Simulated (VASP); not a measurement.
These are PBE GGA, VASP's PBE PAW potentials (set 64) (plane waves; VASP) values and carry that method's errors.

A VASP calculation is set up with these files.

File POSCAR:
```
Fe16Si
19.8343290
  0.2857400460   0.0000000000   0.0000000000
  0.1428700230   0.2020487280   0.0000000000
  0.0000000000   0.0000000000   1.0000000087
Fe Si
16 1
Cart
  0.2857400460   0.1010243640   0.3484630030
  0.1428700230   0.1010243640   0.3484630030
  0.2143050345   0.0000000000   0.3484630030
  0.0714350115   0.0000000000   0.3484630030
  0.0000000000   0.0000000000   0.4494880039
  0.1428700230   0.0000000000   0.4494880039
  0.0714350115   0.1010243640   0.4494880039
  0.2143050345   0.1010243640   0.4494880039
  0.2857400460   0.1010243640   0.5505120048
  0.1428700230   0.1010243640   0.5505120048
  0.2143050345   0.0000000000   0.5505120048
  0.0714350115   0.0000000000   0.5505120048
  0.0000000000   0.0000000000   0.6515370056
  0.1428700230   0.0000000000   0.6515370056
  0.0714350115   0.1010243640   0.6515370056
  0.2143050345   0.1010243640   0.6515370056
  0.0000000000   0.0000000000   0.7725030067
```

INCAR:
```
ALGO = Normal
DIPOL = 0.5 0.5 0.5
EDIFF = 1E-6
ENCUT = 400
GGA = PE
IDIPOL = 3
ISMEAR = 1
ISPIN = 2
LASPH = .TRUE.
LCHARG = .FALSE.
LDIPOL = .TRUE.
LMAXMIX = 4
LORBIT = 11
LREAL = .FALSE.
LVHAR = .TRUE.
LWAVE = .FALSE.
MAGMOM = 16*2.5 0.0
NELM = 100
NELMIN = 4
PREC = Normal
SIGMA = 0.1
SYSTEM = Fe16Si
```

**KPOINTS**
```
kpoints
0
G
6 7 1
0 0 0
```

POTCAR, in this order: Fe Si (PBE.64 set). Program: vasp_std. Read from the step before: WAVECAR.

Output

**OSZICAR**
```
       N       E                     dE             d eps       ncg     rms          rms(c)
DAV:   1    -0.129536010846E+03   -0.12954E+03   -0.13305E-02 17052   0.111E+00    0.726E-01
DAV:   2    -0.130846347489E+03   -0.13103E+01   -0.38084E+00 15017   0.187E+01    0.123E+01
DAV:   3    -0.129512691054E+03    0.13337E+01   -0.37208E+00 14302   0.154E+01    0.597E-01
DAV:   4    -0.129530429697E+03   -0.17739E-01   -0.30018E-02 12751   0.139E+00    0.535E-01
DAV:   5    -0.129530674238E+03   -0.24454E-03   -0.70926E-03  9772   0.978E-01    0.241E-01
DAV:   6    -0.129530565304E+03    0.10893E-03   -0.14805E-03 10527   0.551E-01    0.161E-01
DAV:   7    -0.129530550892E+03    0.14411E-04   -0.43561E-04 11213   0.234E-01    0.102E-01
DAV:   8    -0.129530536811E+03    0.14081E-04   -0.22065E-04  9897   0.183E-01    0.884E-02
DAV:   9    -0.129530503604E+03    0.33207E-04   -0.72765E-05 10078   0.131E-01    0.344E-02
DAV:  10    -0.129530502540E+03    0.10634E-05   -0.12031E-05 11997   0.316E-02    0.241E-02
DAV:  11    -0.129530502791E+03   -0.25025E-06   -0.45198E-06  8400   0.303E-02
   1 F= -.12953050E+03 E0= -.12953067E+03  d E =0.502869E-03  mag=    39.0572
```

### OUTCAR
```
------------------------ aborting loop because EDIFF is reached ----------------------------------------
  FORCE on cell =-STRESS in cart. coord.  units (eV):
  Direction    XX          YY          ZZ          XY          YZ          ZX
  --------------------------------------------------------------------------------------
  Total       -4.8179589     -3.9030561     -4.5599242      0.0000000      0.0000000      0.0000000
  in kB      -17.1353862    -13.8814747    -16.2176690      0.0000000      0.0000000      0.0000000
  external PRESSURE =     -15.7448433 kB  Pullay stress =       0.0000000 kB
  volume of cell :      450.48
      direct lattice vectors                 reciprocal lattice vectors
     5.667462082  0.000000000  0.000000000     0.176445821 -0.124766034  0.000000000
     2.833731041  4.007500945  0.000000000     0.000000000  0.249532068  0.000000000
     0.000000000  0.000000000 19.834329172     0.000000000  0.000000000  0.050417637
 POSITION                                       TOTAL-FORCE (eV/Angst)
 -----------------------------------------------------------------------------------
      5.66746      2.00375      6.91153        -0.000000     -0.005196      0.033749
      2.83373      2.00375      6.91153        -0.000000      0.005196      0.033749
      4.25060      0.00000      6.91153         0.001640      0.000000      0.025641
      1.41687      0.00000      6.91153        -0.001640      0.000000      0.025641
      0.00000      0.00000      8.91529        -0.000000      0.000000     -0.227054
      2.83373      0.00000      8.91529        -0.000000      0.000000     -0.244707
      1.41687      2.00375      8.91529        -0.000000      0.000000     -0.224951
      4.25060      2.00375      8.91529        -0.000000      0.000000     -0.224951
      5.66746      2.00375     10.91904         0.000000     -0.036015      0.151870
      2.83373      2.00375     10.91904        -0.000000      0.036015      0.151870
      4.25060      0.00000     10.91904        -0.034093      0.000000      0.169398
      1.41687      0.00000     10.91904         0.034093     -0.000000      0.169398
      0.00000      0.00000     12.92280        -0.000000      0.000000      1.026391
      2.83373      0.00000     12.92280        -0.000000      0.000000      0.323824
      1.41687      2.00375     12.92280        -0.000000      0.000000      0.590976
      4.25060      2.00375     12.92280        -0.000000      0.000000      0.590976
      0.00000      0.00000     15.32208        -0.000000      0.000000     -2.371820
 -----------------------------------------------------------------------------------
    total drift:                               -0.000002     -0.000003      0.002325
  FREE ENERGIE OF THE ION-ELECTRON SYSTEM (eV)
  ---------------------------------------------------
  free  energy   TOTEN  =      -129.5305027906 eV

  energy  without entropy=     -129.5310056600  energy(sigma->0) =     -129.53067041

 total charge

# of ion       s       p       d       tot
------------------------------------------
    1        0.477   0.396   6.216   7.089
    2        0.477   0.396   6.216   7.089
    3        0.477   0.396   6.217   7.090
    4        0.477   0.396   6.217   7.090
    5        0.484   0.532   6.251   7.266
    6        0.484   0.531   6.254   7.269
    7        0.483   0.532   6.253   7.268
    8        0.483   0.532   6.253   7.268
    9        0.483   0.533   6.253   7.268
   10        0.483   0.533   6.253   7.268
   11        0.485   0.533   6.249   7.267
   12        0.485   0.533   6.249   7.267
   13        0.490   0.502   6.242   7.235
   14        0.464   0.406   6.196   7.066
   15        0.464   0.420   6.178   7.063
   16        0.464   0.420   6.178   7.063
   17        0.923   0.577   0.000   1.500
--------------------------------------------------
tot          8.582   8.169  99.674 116.425

 magnetization (x)

# of ion       s       p       d       tot
------------------------------------------
    1       -0.005  -0.014   2.608   2.589
    2       -0.005  -0.014   2.608   2.589
    3       -0.005  -0.014   2.613   2.594
    4       -0.005  -0.014   2.613   2.594
    5       -0.015  -0.057   2.428   2.356
    6       -0.016  -0.058   2.416   2.343
    7       -0.015  -0.057   2.407   2.335
    8       -0.015  -0.057   2.407   2.335
    9       -0.015  -0.057   2.394   2.322
   10       -0.015  -0.057   2.394   2.322
   11       -0.014  -0.057   2.396   2.325
   12       -0.014  -0.057   2.396   2.325
   13       -0.009  -0.047   2.148   2.092
   14       -0.001  -0.010   2.716   2.705
   15        0.002  -0.021   2.705   2.685
   16        0.002  -0.021   2.705   2.685
   17       -0.000  -0.166   0.000  -0.167
--------------------------------------------------
tot         -0.146  -0.778  39.953  39.028
```
(Selected blocks of OUTCAR.)

This is a single-point run at fixed positions: the electronic loop converged, but the structure is not relaxed, and the force on Si is 2.37 eV/Å.

The cell is a thin slab with vacuum, built from Fe (bcc): (110) face, Si adsorbed.
